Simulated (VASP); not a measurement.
Method: B3LYP hybrid, VASP's PBE PAW potentials (set 64) (plane waves; VASP).

The input files of a VASP run:

File KPOINTS:
```
K-points
0
gamma
 6 6 6
```

POSCAR:
```
GaSb
1
    0.0000000000     3.1096801953     3.1096801953
    3.1096801953     0.0000000000     3.1096801953
    3.1096801953     3.1096801953     0.0000000000
Ga Sb
1 1
Direct
  0.0000000000   0.0000000000   0.0000000000
  0.2500000000   0.2500000000   0.2500000000
```

### KPOINTS_OPT
```
named points and PBE's band edges
8
Reciprocal
  0.000000   0.000000   0.000000 1 ! GAMMA
 -0.500000  -0.500000   0.000000 1 ! X
  0.000000   0.000000   0.500000 1 ! L
 -0.500000  -0.250000   0.250000 1 ! W
 -0.375000   0.000000   0.375000 1 ! K
 -0.375000  -0.375000   0.250000 1 ! U
 -0.464290  -0.232140   0.267860 1 ! near an edge
 -0.464290  -0.464290   0.000000 1 ! near an edge
```

**INCAR**
```
# general
SYSTEM   = GaSb
PREC     = Accurate
ENCUT    = 520
LREAL    = F
LASPH    = T
ISYM     = 3

# electronic loop
EDIFF    = 1E-6
NELM     = 60
ALGO     = Normal
LMAXMIX  = 4

# smearing
ISMEAR   = 0
SIGMA    = 0.05

# functional
GGA      = B3
AGGAC    = 0.81
AGGAX    = 0.72
ALDAC    = 0.19
LHFCALC  = T
AEXX     = 0.2
HFRCUT   = -1
PRECFOCK = Fast

# ions
ISIF     = 2

# output
LWAVE    = F
LCHARG   = F
```

POTCAR, in this order: Ga_d Sb (PBE.64 set). Program: vasp_std. Read from the step before: WAVECAR.

Output of the run:

OSZICAR:
```
       N       E                     dE             d eps       ncg     rms          rms(c)
DAV:   1    -0.812042217791E+01   -0.81204E+01   -0.13675E+00   531   0.126E+01    0.113E+01
DAV:   2    -0.812677436938E+01   -0.63522E-02   -0.64971E-02   567   0.372E+00    0.775E+00
DAV:   3    -0.812532088692E+01    0.14535E-02   -0.34408E-03   548   0.944E-01    0.470E+00
DAV:   4    -0.812472812875E+01    0.59276E-03   -0.48741E-04   497   0.245E-01    0.281E+00
DAV:   5    -0.812456352686E+01    0.16460E-03   -0.15951E-04   491   0.840E-02    0.167E+00
DAV:   6    -0.812451734937E+01    0.46177E-04   -0.32433E-05   565   0.417E-02    0.994E-01
DAV:   7    -0.812450191247E+01    0.15437E-04   -0.65602E-06   504   0.199E-02    0.591E-01
DAV:   8    -0.812449707260E+01    0.48399E-05   -0.22190E-06   426   0.103E-02    0.350E-01
DAV:   9    -0.812449584559E+01    0.12270E-05   -0.76615E-07   213   0.586E-03    0.207E-01
DAV:  10    -0.812449570407E+01    0.14152E-06   -0.46069E-07   208   0.514E-03
   1 F= -.81244957E+01 E0= -.81244957E+01  d E =-.470190E-13
       N       E                     dE             ncg
```

### OUTCAR
```
------------------------ aborting loop because EDIFF is reached ----------------------------------------
  FORCE on cell =-STRESS in cart. coord.  units (eV):
  Direction    XX          YY          ZZ          XY          YZ          ZX
  --------------------------------------------------------------------------------------
  Total        0.0978712      0.0978712      0.0978712      0.0000000      0.0000000     -0.0000000
  in kB        2.6072838      2.6072838      2.6072838      0.0000000      0.0000000     -0.0000000
  external PRESSURE =       2.6072838 kB  Pullay stress =       0.0000000 kB
  volume of cell :       60.14
      direct lattice vectors                 reciprocal lattice vectors
     0.000000000  3.109680195  3.109680195    -0.160788238  0.160788238  0.160788238
     3.109680195  0.000000000  3.109680195     0.160788238 -0.160788238  0.160788238
     3.109680195  3.109680195  0.000000000     0.160788238  0.160788238 -0.160788238
  FREE ENERGIE OF THE ION-ELECTRON SYSTEM (eV)
  ---------------------------------------------------
  free  energy   TOTEN  =        -8.1244957041 eV

  energy  without entropy=       -8.1244957041  energy(sigma->0) =       -8.12449570

  exchange ACFDT corr.  =         0.00000000  see jH, gK, PRB 81, 115126
```
(Selected blocks of OUTCAR.)

The compound is GaSb in the zinc blende structure. The cell was relaxed first with PBE, not B3LYP, which changed the volume by +6 % from the starting cell.
